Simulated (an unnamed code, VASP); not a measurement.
# AlIn: VASP beside the unnamed code, part 2 of 2

Wanted: the spread between two codes on one cell, functional and k mesh. The cell is generated by rule, not measured, and may not be a known phase. The cell is taken from a series of runs on this material, whose earlier steps may have relaxed, scaled, displaced or heated it; both programs get it as it stands.

VASP 6.6.1 and the unnamed code.

So far: Set-up; the unnamed code: zone-centre phonons, PBEsol.

## (3) VASP: zone-centre phonons, PBEsol

Level of this step: PBEsol; plane waves and PAW (Al, In_d); invented cell (VASP).

The same cell, functional, mesh and smearing now go to VASP, with its own data sets.

Lines of VASP's logs that name or quote its potential files are left out.

INCAR reads:

```
SYSTEM = AlIn
PREC = Accurate
ENCUT = 500
EDIFF = 1E-08
NELM = 120
ISMEAR = 1
SIGMA = 0.2
LREAL = .FALSE.
ALGO = Normal
GGA = PS
NBANDS = 14
LORBIT = 11
LWAVE = .FALSE.
LCHARG = .FALSE.
ISIF = 2
IBRION = 8
LASPH = .TRUE.
GGA_COMPAT = .FALSE.
KPAR = 2
```

POSCAR reads:

```
AlIn
1.0
    0.0000000000      2.8518048579      2.8518048579
    2.8518048579      0.0000000000      2.8518048579
    2.8518048579      2.8518048579      0.0000000000
Al In
1 1
Direct
    0.5000000000      0.5000000000      0.5000000000
    0.0000000000      0.0000000000      0.0000000000
```

KPOINTS reads:

```
Automatic mesh
0
Gamma
12 12 12
0 0 0
```

PAW data sets: Al and In_d (PBE family, release 64).

The run is started by

```sh
$ mpirun -np 2 vasp_std
```

Numbers of over 12 decimals in the logs are rounded to 6 here.

What it wrote:

```text
[banner, memory and clock lines left out]
running    2 mpi-ranks, on    1 nodes
 distrk:  each k-point on    1 cores,    2 groups
 distr:  one band on    1 cores,    1 groups

 POSCAR found type information on POSCAR AlIn
 POSCAR found :  2 types and       2 ions
|                                                                             |
|               ----> ADVICE to this user running VASP <----                  |
|                                                                             |
|     You enforced a specific xc type in the INCAR file but a different       |
|     [... a line on the potential file left out ...]
|     I HOPE YOU KNOW WHAT YOU ARE DOING!                                     |
|                                                                             |

 LDA part: xc-table for (Slater+PW92), standard interpolation
 POSCAR, INCAR and KPOINTS ok, starting setup
 FFT: planning ... GRIDC
 FFT: planning ... GRID_SOFT
 FFT: planning ... GRID
 WAVECAR not read
 entering main loop
       N       E                     dE             d eps       ncg     rms          rms(c)
DAV:   1     0.868541718519E+02    0.86854E+02   -0.70654E+03  2028   0.123E+03
DAV:   2    -0.205113410214E+01   -0.88905E+02   -0.85436E+02  2100   0.282E+02
DAV:   3    -0.646471154885E+01   -0.44136E+01   -0.43647E+01  2610   0.624E+01
DAV:   4    -0.658024050758E+01   -0.11553E+00   -0.11550E+00  2698   0.102E+01
DAV:   5    -0.658440653853E+01   -0.41660E-02   -0.41659E-02  2886   0.159E+00    0.339E+00
DAV:   6    -0.651632754773E+01    0.68079E-01   -0.12218E-01  2676   0.670E+00    0.161E+00
DAV:   7    -0.650340933865E+01    0.12918E-01   -0.27795E-02  2712   0.277E+00    0.381E-01
DAV:   8    -0.650196698643E+01    0.14424E-02   -0.17792E-03  2624   0.582E-01    0.133E-01
DAV:   9    -0.650187949618E+01    0.87490E-04   -0.92086E-05  2874   0.921E-02    0.541E-02
DAV:  10    -0.650188064653E+01   -0.11503E-05   -0.63672E-06  2436   0.226E-02    0.423E-03
DAV:  11    -0.650188054384E+01    0.10269E-06   -0.51444E-07  2850   0.873E-03    0.361E-03
DAV:  12    -0.650188035872E+01    0.18513E-06   -0.33100E-08  2418   0.254E-03    0.167E-03
DAV:  13    -0.650188038561E+01   -0.26890E-07   -0.22407E-09  1530   0.586E-04    0.518E-04
DAV:  14    -0.650188038272E+01    0.28874E-08   -0.41278E-10  1374   0.227E-04
   1 F= -.65018804E+01 E0= -.65029577E+01  d E =0.323186E-02
 Linear response reoptimize wavefunctions to high precision
DAV:   1    -0.650188038026E+01    0.24579E-08   -0.24986E-10  1518   0.266E-04
DAV:   2    -0.650188038028E+01   -0.17053E-10   -0.81351E-11  1284   0.890E-05
 Linear response DOF=           2
 Linear response progress:
  Degree of freedom:   1/  2
       N       E                     dE             d eps       ncg     rms          rms(c)
RMM:   1    -0.686845437677E-02   -0.68685E-02    0.80664E-04  8803   0.560E-01
RMM:   2    -0.591406824820E-02    0.95439E-03   -0.68508E-04  8274   0.145E-01    0.428E-02
RMM:   3    -0.593134991981E-02   -0.17282E-04   -0.97870E-05  8427   0.735E-02    0.219E-02
RMM:   4    -0.596168559197E-02   -0.30336E-04   -0.25212E-05  8457   0.370E-02    0.816E-03
RMM:   5    -0.596655865495E-02   -0.48731E-05   -0.34969E-06  8369   0.136E-02    0.267E-03
RMM:   6    -0.596650162106E-02    0.57034E-07   -0.55699E-07  8922   0.474E-03    0.159E-03
RMM:   7    -0.596628122345E-02    0.22040E-06   -0.76862E-08  8934   0.180E-03    0.239E-04
RMM:   8    -0.596703787985E-02   -0.75666E-06    0.40179E-08  8640   0.755E-04    0.171E-04
RMM:   9    -0.596705442240E-02   -0.16543E-07    0.56572E-08  9391   0.251E-04    0.286E-04
RMM:  10    -0.596694362414E-02    0.11080E-06   -0.12406E-08  8820   0.103E-04    0.312E-04
RMM:  11    -0.596694589348E-02   -0.22693E-08   -0.64522E-09  9493   0.379E-05    0.133E-04
 first order change of Fermi-energy   0.32085E-04
 force on displaced ion       1 direction 1 :  -3.656   0.000   0.000
 Linear response progress:
  Degree of freedom:   2/  2
       N       E                     dE             d eps       ncg     rms          rms(c)
RMM:   1    -0.232478517804E+00   -0.23248E+00   -0.12066E-01  6060   0.463E+00
RMM:   2    -0.234946189753E+00   -0.24677E-02   -0.83145E-03  7769   0.836E-01    0.437E-02
RMM:   3    -0.235071464661E+00   -0.12527E-03   -0.88745E-04  8213   0.241E-01    0.287E-02
RMM:   4    -0.235074478467E+00   -0.30138E-05   -0.68844E-05  8597   0.743E-02    0.108E-02
RMM:   5    -0.235109053821E+00   -0.34575E-04   -0.11766E-05  8834   0.277E-02    0.254E-03
RMM:   6    -0.235117263685E+00   -0.82099E-05   -0.21558E-06  8910   0.101E-02    0.150E-03
RMM:   7    -0.235119384728E+00   -0.21210E-05   -0.44948E-07  8694   0.369E-03    0.508E-04
RMM:   8    -0.235116477274E+00    0.29075E-05    0.18259E-08  9222   0.159E-03    0.237E-04
RMM:   9    -0.235115323722E+00    0.11536E-05    0.13000E-06  9259   0.662E-04    0.111E-04
RMM:  10    -0.235114678709E+00    0.64501E-06    0.64576E-07  9267   0.327E-04    0.238E-05
RMM:  11    -0.235114898535E+00   -0.21983E-06    0.39447E-07  9305   0.165E-04    0.181E-05
RMM:  12    -0.235114876328E+00    0.22206E-07    0.23689E-07  9330   0.901E-05    0.759E-06
RMM:  13    -0.235114865868E+00    0.10460E-07    0.11448E-07  8873   0.545E-05    0.837E-06
RMM:  14    -0.235114837049E+00    0.28820E-07    0.71465E-08  8625   0.344E-05    0.123E-06
RMM:  15    -0.235114840347E+00   -0.32983E-08    0.35335E-08  5967   0.247E-05    0.849E-07
 first order change of Fermi-energy  -0.22532E-04
 force on displaced ion       2 direction 1 :  -3.644   0.000   0.000
 Linear response finished
```

From OUTCAR (step 3):

```text
ion  position               nearest neighbor table
   1  0.500  0.500  0.500-   2 2.85   2 2.85   2 2.85   2 2.85   2 2.85   2 2.85
   2  0.000  0.000  0.000-   1 2.85   1 2.85   1 2.85   1 2.85   1 2.85   1 2.85

  LATTYP: Found a face centered cubic cell.
 ALAT       =     5.7036097158

 Subroutine GETGRP returns: Found 48 space group operations
 (whereof 48 operations were pure point group operations)

The static configuration has the point symmetry O_h .

 Found     72 irreducible k-points:

   k-points           NKPTS =     72   k-points in BZ     NKDIM =     72   number of bands    NBANDS=     14

   dimension x,y,z NGX =    30 NGY =   30 NGZ =   30
   dimension x,y,z NGXF=    60 NGYF=   60 NGZF=   60

   ENCUT  =  500.0 eV  36.75 Ry    6.06 a.u.   7.35  7.35  7.35*2*pi/ulx,y,z

   NELECT =      16.0000    total number of electrons

 k-points in reciprocal lattice and weights: Automatic mesh
   0.00000000  0.00000000  0.00000000       0.001
   0.08333333  0.00000000  0.00000000       0.005
   0.16666667  0.00000000  0.00000000       0.005
   0.25000000  0.00000000  0.00000000       0.005
   0.33333333  0.00000000  0.00000000       0.005
   0.41666667  0.00000000  0.00000000       0.005
   0.50000000  0.00000000  0.00000000       0.002
   0.08333333  0.08333333  0.00000000       0.003
   0.16666667  0.08333333  0.00000000       0.014
[...]
-0.33333333  0.50000000  0.16666667       0.007
  -0.25000000  0.50000000  0.25000000       0.003

 average (electrostatic) potential at core
       1 -73.9121       2 -94.4215

  Total       -0.0013999     -0.0013999     -0.0013999      0.0000000      0.0000000     -0.0000000
  in kB       -0.0483533     -0.0483533     -0.0483533      0.0000000      0.0000000     -0.0000000
  external PRESSURE =      -0.0483533 kB  Pullay stress =       0.0000000 kB

  energy-cutoff  :      500.00
  volume of cell :       46.39
      direct lattice vectors                 reciprocal lattice vectors
     0.000000000  2.851804858  2.851804858    -0.175327564  0.175327564  0.175327564
     2.851804858  0.000000000  2.851804858     0.175327564 -0.175327564  0.175327564
     2.851804858  2.851804858  0.000000000     0.175327564  0.175327564 -0.175327564

 POSITION                                       TOTAL-FORCE (eV/Angst)
 -----------------------------------------------------------------------------------
      2.85180      2.85180      2.85180        -0.000000      0.000000      0.000000
      0.00000      0.00000      0.00000         0.000000     -0.000000     -0.000000
 -----------------------------------------------------------------------------------
    total drift:                               -0.000000      0.000000      0.000000

 Eigenvectors and eigenvalues of the dynamical matrix
 ----------------------------------------------------

   1 f  =    6.393090 THz    40.168966 2PiTHz  213.250514 cm-1    26.439682 meV
             X         Y         Z           dx          dy          dz
      2.851805  2.851805  2.851805    -0.900113    0.000000    0.000000
      0.000000  0.000000  0.000000     0.435657    0.000000    0.000000

   2 f  =    6.393090 THz    40.168966 2PiTHz  213.250514 cm-1    26.439682 meV
             X         Y         Z           dx          dy          dz
      2.851805  2.851805  2.851805     0.000000   -0.900113    0.000000
      0.000000  0.000000  0.000000     0.000000    0.435657    0.000000

   3 f  =    6.393090 THz    40.168966 2PiTHz  213.250514 cm-1    26.439682 meV
             X         Y         Z           dx          dy          dz
      2.851805  2.851805  2.851805     0.000000    0.000000    0.900113
      0.000000  0.000000  0.000000     0.000000    0.000000   -0.435657

   4 f/i=    0.003883 THz     0.024400 2PiTHz    0.129536 cm-1     0.016060 meV
             X         Y         Z           dx          dy          dz
      2.851805  2.851805  2.851805     0.000000    0.435657    0.000000
      0.000000  0.000000  0.000000     0.000000    0.900113    0.000000

   5 f/i=    0.003883 THz     0.024400 2PiTHz    0.129536 cm-1     0.016060 meV
             X         Y         Z           dx          dy          dz
      2.851805  2.851805  2.851805    -0.435657    0.000000    0.000000
      0.000000  0.000000  0.000000    -0.900113    0.000000    0.000000

   6 f/i=    0.003883 THz     0.024400 2PiTHz    0.129536 cm-1     0.016060 meV
             X         Y         Z           dx          dy          dz
      2.851805  2.851805  2.851805     0.000000    0.000000   -0.435657
      0.000000  0.000000  0.000000     0.000000    0.000000   -0.900113

 ELASTIC MODULI CONTR FROM IONIC RELAXATION (kBar)
 Direction    XX          YY          ZZ          XY          YZ          ZX
 --------------------------------------------------------------------------------
 XX           0.0000      0.0000      0.0000      0.0000      0.0000      0.0000
 YY           0.0000      0.0000      0.0000      0.0000      0.0000      0.0000
 ZZ           0.0000      0.0000      0.0000      0.0000      0.0000      0.0000
 XY           0.0000      0.0000      0.0000      0.0000      0.0000      0.0000
 YZ           0.0000      0.0000      0.0000      0.0000      0.0000      0.0000
 ZX           0.0000      0.0000      0.0000      0.0000      0.0000      0.0000
 --------------------------------------------------------------------------------
```

## (4) Differences

Known differences besides the potentials themselves: VASP's run holds the zone centre alone; the cutoff is 420 eV in the unnamed code and 500 eV in VASP; the unnamed code makes its cores anew for this functional, VASP keeps those of its PBE data sets. Total energies have different zeros and are not compared.

Both answers:

```csv
quantity,unnamed code,VASP,difference
optical mode 1 to 3 (cm⁻¹),213.4,213.3,+0.06 %
```

Modes are paired by rising frequency, not by their patterns, so a pair may set unlike modes beside each other; they are those without the splitting of longitudinal modes.

## (5) Outcome

```yaml
r_m_s_difference_of_the_optical_zone_centre_modes_each_program_s_sorted_by_frequency_zone_centre_phonons_pbesol: 0.12 cm⁻¹
```

What this shows: The r.m.s. difference of the optical zone-centre modes, each program's sorted by frequency is 0.12 cm⁻¹ (zone-centre phonons, PBEsol). Such differences can come from data sets, numerical settings and the points named under the comparisons, not from the functional's error against experiment.

[Lines on the potential files, build, host, timing and source positions are cut from VASP's logs without a mark.]

[Logs are printed without paths, hosts, clocks, repeated set-up lines and the standing remarks that a program may print on its own settings, such as how far it seeks lower states.]

[Hosts, paths, dates, database ids (printed as entryN), source tags and the programs' standing remarks are cut or masked in the printed files.]

[VASP runs that did not converge can be left out without a line of their own.]
